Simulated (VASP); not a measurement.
# ScCd (F-43m) in VASP: a series of runs

Runs on ScCd. Level: r2SCAN. Tasks: single point, relaxation of cell and atoms.

Everything below comes from runs of VASP 6.6.1. Logs are shortened: lines on timing, memory, paths and dates and some standing lists are left out, and cuts for length are marked.

**1. The cell of the first run**

Symmetry: F-43m, No. 216, cubic system. The conventional cell has a = 5.630 Å, b = 5.630 Å, c = 5.630 Å, α = 90.00°, β = 90.00°, γ = 90.00°. Within 3.2 Å of Sc (site symmetry -43m) lie 4 Cd at 2.44 Å. Cd (site symmetry -43m) has 4 Sc at 2.44 Å within 3.2 Å.

**2. Single point, r2SCAN**

The input, POSCAR:

```
ScCd
1.0
    0.0000000000      2.8150059375      2.8150059375
    2.8150059375      0.0000000000      2.8150059375
    2.8150059375      2.8150059375      0.0000000000
Sc Cd
1 1
Direct
    0.0000000000      0.0000000000      0.0000000000
    0.2500000000      0.2500000000      0.2500000000
```

The input, INCAR.step1:

```
SYSTEM = ScCd
ALGO     = Normal         ! electronic algorithm
EDIFF    = 1E-5           ! SCF threshold, eV
ENCUT    = 550            ! plane-wave cutoff, eV
GGA      = PE             ! functional
GGA_COMPAT= .FALSE.      
ISMEAR   = -1             ! smearing method
LASPH    = .TRUE.         ! aspherical terms in the spheres
LCHARG   = .FALSE.        ! write CHGCAR
LREAL    = .FALSE.        ! projectors in reciprocal space
LWAVE    = .TRUE.         ! write WAVECAR
NBANDS   = 18             ! bands
NELM     = 120            ! most SCF steps
PREC     = Accurate       ! precision mode
SIGMA    = 0.05           ! smearing width, eV
```

The input, INCAR.step2:

```
SYSTEM = ScCd
ALGO     = Normal         ! electronic algorithm
EDIFF    = 1E-6           ! SCF threshold, eV
ENCUT    = 550            ! plane-wave cutoff, eV
GGA_COMPAT= .FALSE.      
ISIF     = 2              ! what is computed and relaxed
ISMEAR   = -1             ! smearing method
ISTART   = 1            
LASPH    = .TRUE.         ! aspherical terms in the spheres
LCHARG   = .TRUE.         ! write CHGCAR
LELF     = .TRUE.         ! ELF
LMIXTAU  = .TRUE.       
LREAL    = .FALSE.        ! projectors in reciprocal space
LVHAR    = .TRUE.       
LWAVE    = .FALSE.        ! write WAVECAR
METAGGA  = R2SCAN         ! meta-GGA
NBANDS   = 18             ! bands
NELM     = 120            ! most SCF steps
PREC     = Accurate       ! precision mode
SIGMA    = 0.05           ! smearing width, eV
```

The input, KPOINTS:

```
k-points
0
G
  7 7 7
  0 0 0
```

Potentials or basis: VASP PAW PBE potentials, release 64 (Sc_sv, Cd).

The run is started by

```bash
> cat potpaw_PBE.64/Sc_sv/POTCAR potpaw_PBE.64/Cd/POTCAR > POTCAR
> cp INCAR.step1 INCAR
> mpirun -np 1 vasp_std > vasp.out
> cp INCAR.step2 INCAR
> mpirun -np 1 vasp_std > vasp.out
```

OUTCAR:

```text
SYSTEM = ScCd
   EDIFF = 1E-6
   ENCUT = 550
   ISIF = 2
   ISMEAR = -1
   ISTART = 1
   LASPH = .TRUE.
   LREAL = .FALSE.
   METAGGA = R2SCAN
   NELM = 120
   PREC = Accurate

 ion  position               nearest neighbor table
   1  0.000  0.000  0.000-   2 2.44   2 2.44   2 2.44   2 2.44
   2  0.250  0.250  0.250-   1 2.44   1 2.44   1 2.44   1 2.44

  LATTYP: Found a face centered cubic cell.
 ALAT       =     5.6300118750

  Lattice vectors:

 A1 = (   0.0000000000,   2.8150059375,   2.8150059375)
 A2 = (   2.8150059375,   0.0000000000,   2.8150059375)
 A3 = (   2.8150059375,   2.8150059375,   0.0000000000)

Analysis of symmetry for initial positions (statically):
=====================================================================
 Subroutine PRICEL returns:
 Original cell was already a primitive cell.

 Routine SETGRP: Setting up the symmetry group for a
 face centered cubic supercell.

 Subroutine GETGRP returns: Found 24 space group operations
 (whereof 24 operations were pure point group operations)
 out of a pool of 48 trial point group operations.

The static configuration has the point symmetry T_d .

Analysis of symmetry for dynamics (positions and initial velocities):
=====================================================================
 Subroutine PRICEL returns:
 Original cell was already a primitive cell.

 Routine SETGRP: Setting up the symmetry group for a
 face centered cubic supercell.

 Subroutine GETGRP returns: Found 24 space group operations
 (whereof 24 operations were pure point group operations)
 out of a pool of 48 trial point group operations.

The dynamic configuration has the point symmetry T_d .

 Subroutine INISYM returns: Found 24 space group operations
 (whereof 24 operations are pure point group operations),
 and found     1 'primitive' translations

----------------------------------------------------------------------------------------

                                     Primitive cell

  volume of cell :      44.6137

  direct lattice vectors                    reciprocal lattice vectors
     0.000000000  2.815005938  2.815005938    -0.177619519  0.177619519  0.177619519
     2.815005938  0.000000000  2.815005938     0.177619519 -0.177619519  0.177619519
     2.815005938  2.815005938  0.000000000     0.177619519  0.177619519 -0.177619519

  length of vectors
     3.981019575  3.981019575  3.981019575     0.307646031  0.307646031  0.307646031

  position of ions in fractional coordinates (direct lattice)
     0.000000000  0.000000000  0.000000000
     0.250000000  0.250000000  0.250000000

  ion indices of the primitive-cell ions
   primitive index   ion index
                 1           1
                 2           2

----------------------------------------------------------------------------------------

 KPOINTS: k-points

Automatic generation of k-mesh.
 Grid dimensions read from file:
 generate k-points for:    7    7    7

 Generating k-lattice:

  Cartesian coordinates                     Fractional coordinates (reciprocal lattice)
    -0.025374217  0.025374217  0.025374217     0.142857143  0.000000000  0.000000000
     0.025374217 -0.025374217  0.025374217     0.000000000  0.142857143  0.000000000
     0.025374217  0.025374217 -0.025374217     0.000000000  0.000000000  0.142857143

  Length of vectors
     0.043949433  0.043949433  0.043949433

  Shift w.r.t. Gamma in fractional coordinates (k-lattice)
     0.000000000  0.000000000  0.000000000

 Subroutine IBZKPT returns following result:
 ===========================================

 Found     20 irreducible k-points:

 Following reciprocal coordinates:
            Coordinates               Weight
  0.000000  0.000000  0.000000      1.000000
  0.142857  0.000000  0.000000      8.000000
  0.285714  0.000000  0.000000      8.000000
  0.428571  0.000000  0.000000      8.000000
  0.142857  0.142857  0.000000      6.000000
  0.285714  0.142857  0.000000     24.000000
[... 12 lines left out ...]
 -0.428571  0.428571  0.142857     24.000000
 -0.285714  0.428571  0.142857     24.000000
   k-points           NKPTS =     20   k-points in BZ     NKDIM =     20   number of bands    NBANDS=     18
   number of dos      NEDOS =    301   number of ions     NIONS =      2
   total plane-waves  NPLWV =  27000
   dimension x,y,z NGX =    30 NGY =   30 NGZ =   30
   dimension x,y,z NGXF=    60 NGYF=   60 NGZF=   60
   ions per type =               1   1
   NGX,Y,Z   is equivalent  to a cutoff of  12.53, 12.53, 12.53 a.u.
   NGXF,Y,Z  is equivalent  to a cutoff of  25.06, 25.06, 25.06 a.u.
 SYSTEM =  ScCd
   PREC   = accura    normal or accurate (medium, high low for compatibility)
   ISTART =      1    job   : 0-new  1-cont  2-samecut
   ICHARG =      0    charge: 1-file 2-atom 10-const
   ISPIN  =      1    spin polarized calculation?
   LNONCOLLINEAR =      F non collinear calculations
   LSORBIT =      F    spin-orbit coupling
   LASPH  =      T    aspherical Exc in radial PAW
   ENCUT  =  550.0 eV  40.42 Ry    6.36 a.u.   7.61  7.61  7.61*2*pi/ulx,y,z
   NELM   =    120;   NELMIN=  2; NELMDL=  0     # of ELM steps
   EDIFF  = 0.1E-05   stopping-criterion for ELM
   LREAL  =      F    real-space projection
   EDIFFG = 0.1E-04   stopping-criterion for IOM
   NSW    =      0    number of steps for IOM
   IBRION =     -1    ionic relax: 0-MD 1-quasi-New 2-CG
   NFREE  =      0    steps in history (QN), initial steepest desc. (CG)
   ISIF   =      2    stress and relaxation
   ISYM   =      2    0-nonsym 1-usesym 2-fastsym
   POTIM  = 0.5000    time-step for ionic-motion
   TEBEG  =    0.0;   TEEND  =   0.0 temperature during run
   PSTRESS=    0.0 pullay stress
   NELECT =      23.0000    total number of electrons
   NUPDOWN=      -1.0000    fix difference up-down
   EMIN   =  10.00;   EMAX   =-10.00  energy-range for DOS
   EFERMI =   0.00;   METHOD = LEGACY
   ISMEAR =    -1;   SIGMA  =   0.05  broadening in eV -4-tet -1-fermi 0-gaus
   EFERMI_NEDOS =   21; number of points for ismear=-14 and -15
   IALGO  =     38    algorithm
   IMIX   =      4    mixing-type and parameters
     AMIX     =   0.40;   BMIX     =  1.00
     AMIX_MAG =   1.60;   BMIX_MAG =  1.00
  volume/ion in A,a.u.               =      22.31       150.53
  Fermi-wavevector in a.u.,A,eV,Ry     =   1.312688  2.480620 23.444870  1.723149
  Thomas-Fermi vector in A             =   2.443063
   LORBIT       =      0    0 simple, 1 ext, 2 COOP (PROOUT), +10 PAW based schemes
   METAGGA = R2SCAN    functional components
   LHFCALC =     F    Hartree Fock is set to
   AEXX    =    0.0000 exact exchange contribution
   IVDW    =     0    specifies the selected vdW correction
   LEPSILON=     F    determine dielectric tensor
   LRPA    =     F    only Hartree local field effects (RPA)
 non-spin polarized calculation
  energy-cutoff  :      550.00
  volume of cell :       44.61
 maximum number of plane-waves:      1326
   NGX = 15   NGY = 15   NGZ = 15

 number of electron      22.9999994 magnetization

 Free energy of the ion-electron system (eV)
  ---------------------------------------------------
  ext. energy  EPLUGINS =         0.00000000
  ---------------------------------------------------
  free energy    TOTEN  =       -28.20192940 eV

  energy without entropy =      -28.17718332  energy(sigma->0) =      -28.18955636

 E-fermi :   3.6323     XC(G=0): -11.1590

 val. band max:        3.6004619406   @ k =  -0.4286   0.1429   0.0000
 cond. band min:       3.6394422541   @ k =   0.0000   0.0000   0.0000
 fundamental gap:      0.0389803135
 Fermi energy:         3.6323202562

 k-point     1 :       0.0000    0.0000    0.0000
  band No.  band energies     occupation
      1     -48.3102      2.00000
      2     -26.0953      2.00000
      3     -26.0953      2.00000
      4     -26.0953      2.00000
      5      -6.9938      2.00000
      6      -6.9938      2.00000
[... 10 lines left out ...]
     17      13.9601      0.00000
     18      13.9601      0.00000

 k-point     2 :       0.1429    0.0000    0.0000
  band No.  band energies     occupation
      1     -48.3090      2.00000
      2     -26.1038      2.00000
      3     -26.0954      2.00000
      4     -26.0954      2.00000
      5      -7.0268      2.00000
      6      -7.0268      2.00000
[... 10 lines left out ...]
     17      12.9594      0.00000
     18      13.2697      0.00000

 k-point     3 :       0.2857    0.0000    0.0000
  band No.  band energies     occupation
      1     -48.3065      2.00000
      2     -26.1225      2.00000
      3     -26.0956      2.00000
      4     -26.0956      2.00000
      5      -7.0411      2.00000
      6      -7.0333      2.00000
[... 10 lines left out ...]
     17      12.1337      0.00000
     18      12.1666      0.00000

 k-point     4 :       0.4286    0.0000    0.0000
  band No.  band energies     occupation
      1     -48.3045      2.00000
      2     -26.1372      2.00000
      3     -26.0958      2.00000
      4     -26.0958      2.00000
      5      -7.0996      2.00000
      6      -6.9958      2.00000
[... 291 lines left out ...]
      4     -26.0975      2.00000
      5      -7.1366      2.00000
      6      -7.0827      2.00000
[... 10 lines left out ...]
     17       8.2492      0.00000
     18       9.3329      0.00000

 k-point    19 :      -0.4286    0.4286    0.1429
  band No.  band energies     occupation
      1     -48.3025      2.00000
      2     -26.1357      2.00000
      3     -26.1075      2.00000
      4     -26.0994      2.00000
      5      -7.1740      2.00000
      6      -7.0983      2.00000
[... 10 lines left out ...]
     17       7.1628      0.00000
     18       8.2603      0.00000

 k-point    20 :      -0.2857    0.4286    0.1429
  band No.  band energies     occupation
      1     -48.3023      2.00000
      2     -26.1271      2.00000
      3     -26.1177      2.00000
      4     -26.0991      2.00000
      5      -7.1629      2.00000
      6      -7.1061      2.00000
[... 10 lines left out ...]
     17       7.0911      0.00000
     18       8.2846      0.00000

------------------------ aborting loop because EDIFF is reached ----------------------------------------

  FORCE on cell =-STRESS in cart. coord.  units (eV):
  Direction    XX          YY          ZZ          XY          YZ          ZX
  --------------------------------------------------------------------------------------
  -------------------------------------------------------------------------------------
  Total        8.6319835      8.6319835      8.6319835      0.0000000      0.0000000     -0.0000000
  in kB      309.9939681    309.9939681    309.9939681      0.0000000      0.0000000     -0.0000000
  external PRESSURE =     309.9939681 kB  Pullay stress =       0.0000000 kB

 VOLUME and BASIS-vectors are now :
 -----------------------------------------------------------------------------
  energy-cutoff  :      550.00
  volume of cell :       44.61
      direct lattice vectors                 reciprocal lattice vectors
     0.000000000  2.815005938  2.815005938    -0.177619519  0.177619519  0.177619519
     2.815005938  0.000000000  2.815005938     0.177619519 -0.177619519  0.177619519
     2.815005938  2.815005938  0.000000000     0.177619519  0.177619519 -0.177619519

 POSITION                                       TOTAL-FORCE (eV/Angst)
 -----------------------------------------------------------------------------------
      0.00000      0.00000      0.00000         0.000000      0.000000      0.000000
      1.40750      1.40750      1.40750        -0.000000     -0.000000     -0.000000
 -----------------------------------------------------------------------------------
    total drift:                                0.000000      0.000000     -0.000000

  FREE ENERGIE OF THE ION-ELECTRON SYSTEM (eV)
  ---------------------------------------------------
  free  energy   TOTEN  =       -28.2019293995 eV

  energy  without entropy=      -28.1771833168  energy(sigma->0) =      -28.18955636
```

Run time: 37 s. Hardware: 1 thread of Intel Xeon 6975P-C (Granite Rapids), shared host; peak memory 0.17 GiB.

Results:

* Free energy: -28.2019 eV
* Pressure: 31.0 GPa
* Band gap on the k mesh: zero (an odd number of electrons rules out a gap without spin polarisation)

Levels at points of the mesh, in eV from the Fermi level:
```csv
k point,band 9,band 10,band 11,band 12,band 13,band 14
"(0.00, 0.00, 0.00)",-10.58,-7.60,0.01,0.01,0.01,2.20
```

Caveat: the cell stands under pressure; the PAW data sets were made with another functional, which shifts forces and pressure a little.

**3. Single point, r2SCAN**

This run uses another cell than the first one, of 24.23 Å³/atom.

The input, POSCAR:

```
ScCd
1.0
    0.0000000000      2.8937836147      2.8937836147
    2.8937836147      0.0000000000      2.8937836147
    2.8937836147      2.8937836147      0.0000000000
Sc Cd
1 1
Direct
    0.0000000000      0.0000000000      0.0000000000
    0.2500000000      0.2500000000      0.2500000000
```

The input, INCAR.step1:

```
PREC     = Accurate       # precision mode
ENCUT    = 550            # plane-wave cutoff, eV
ISMEAR   = -1             # smearing method
SIGMA    = 0.05           # smearing width, eV
LREAL    = F              # projectors in reciprocal space
LASPH    = T              # aspherical terms in the spheres
NELM     = 120            # most SCF steps
NBANDS   = 18             # bands
GGA      = PE             # functional
ALGO     = Normal         # electronic algorithm
EDIFF    = 1E-5           # SCF threshold, eV
LWAVE    = T              # write WAVECAR
LCHARG   = F              # write CHGCAR
GGA_COMPAT= F
```

The input, INCAR.step2:

```
PREC     = Accurate       # precision mode
ENCUT    = 550            # plane-wave cutoff, eV
EDIFF    = 1E-6           # SCF threshold, eV
ISMEAR   = -1             # smearing method
SIGMA    = 0.05           # smearing width, eV
LREAL    = F              # projectors in reciprocal space
LASPH    = T              # aspherical terms in the spheres
NELM     = 120            # most SCF steps
ALGO     = Normal         # electronic algorithm
ISIF     = 2              # what is computed and relaxed
LWAVE    = F              # write WAVECAR
LCHARG   = F              # write CHGCAR
METAGGA  = R2SCAN         # meta-GGA
LMIXTAU  = T            
NBANDS   = 18             # bands
ISTART   = 1            
GGA_COMPAT= F
```

The input, KPOINTS:

```
regular mesh
0
Gamma
  7 7 7
```

Potentials or basis: VASP PAW PBE potentials, release 64 (Sc_sv, Cd).

The run is started by

```bash
> cat potpaw_PBE.64/Sc_sv/POTCAR potpaw_PBE.64/Cd/POTCAR > POTCAR
> cp INCAR.step1 INCAR
> mpirun -np 1 vasp_std > vasp.out
> cp INCAR.step2 INCAR
> mpirun -np 1 vasp_std > vasp.out
```

It took 34 s on 1 thread of Intel Xeon 6975P-C (Granite Rapids), shared host; peak memory 0.19 GiB.

The run converged. Its results:

```
Free energy            : -28.8174 eV
Pressure               : 20.7 GPa
Band gap on the k mesh : zero (an odd number of electrons rules out a gap without spin polarisation)
```

Levels at points of the mesh, in eV from the Fermi level:
```tsv
k point	band 9	band 10	band 11	band 12	band 13	band 14
(0.00, 0.00, 0.00)	-10.35	-7.30	0.01	0.01	0.01	2.02
```

Caveat: the cell stands under pressure; the PAW data sets were made with another functional, which shifts forces and pressure a little.

**4. Single point, r2SCAN**

This run uses another cell than the first one, of 27.22 Å³/atom.

The input, POSCAR:

```
ScCd
1.0
    0.0000000000      3.0081407114      3.0081407114
    3.0081407114      0.0000000000      3.0081407114
    3.0081407114      3.0081407114      0.0000000000
Sc Cd
1 1
Direct
    0.0000000000      0.0000000000      0.0000000000
    0.2500000000      0.2500000000      0.2500000000
```

The input, INCAR.step1:

```
PREC     = Accurate       # precision mode
ENCUT    = 550            # plane-wave cutoff, eV
ISMEAR   = -1             # smearing method
SIGMA    = 0.05           # smearing width, eV
LREAL    = False          # projectors in reciprocal space
LASPH    = True           # aspherical terms in the spheres
NELM     = 120            # most SCF steps
NBANDS   = 18             # bands
GGA      = PE             # functional
ALGO     = Normal         # electronic algorithm
EDIFF    = 1E-5           # SCF threshold, eV
LWAVE    = True           # write WAVECAR
LCHARG   = False          # write CHGCAR
GGA_COMPAT= False
```

The input, INCAR.step2:

```
PREC     = Accurate       # precision mode
ENCUT    = 550            # plane-wave cutoff, eV
EDIFF    = 1E-6           # SCF threshold, eV
ISMEAR   = -1             # smearing method
SIGMA    = 0.05           # smearing width, eV
LREAL    = False          # projectors in reciprocal space
LASPH    = True           # aspherical terms in the spheres
NELM     = 120            # most SCF steps
ALGO     = Normal         # electronic algorithm
ISIF     = 2              # what is computed and relaxed
LWAVE    = False          # write WAVECAR
LCHARG   = False          # write CHGCAR
METAGGA  = R2SCAN         # meta-GGA
LMIXTAU  = True         
NBANDS   = 18             # bands
ISTART   = 1            
GGA_COMPAT= False
```

The input, KPOINTS:

```
Automatic mesh
0
Gamma
  7 7 7
```

The run is started by

```bash
> cat potpaw_PBE.64/Sc_sv/POTCAR potpaw_PBE.64/Cd/POTCAR > POTCAR
> cp INCAR.step1 INCAR
> mpirun -np 1 vasp_std > vasp.out
> cp INCAR.step2 INCAR
> mpirun -np 1 vasp_std > vasp.out
```

Wall time 61 s (1 thread of Intel Xeon 6975P-C (Granite Rapids), shared host); peak memory 0.22 GiB.

The run converged. Its results:

| Item | Value |
| --- | --- |
| Free energy | -29.3832 eV |
| Pressure | 10.4 GPa |
| Band gap on the k mesh | zero (an odd number of electrons rules out a gap without spin polarisation) |

Levels at points of the mesh, in eV from the Fermi level:
```tsv
k point	band 7	band 8	band 9	band 10	band 11	band 12	band 13	band 14	band 15	band 16
(0.00, 0.00, 0.00)	-10.04	-9.99	-9.99	-6.88	0.00	0.00	0.00	1.77	1.77	7.83
```

Caveat: the cell stands under pressure; the PAW data sets were made with another functional, which shifts forces and pressure a little.

(Part 1 of 2 ends here.)

The gap in the log of VASP goes by the Fermi energy; the results here count the filled bands.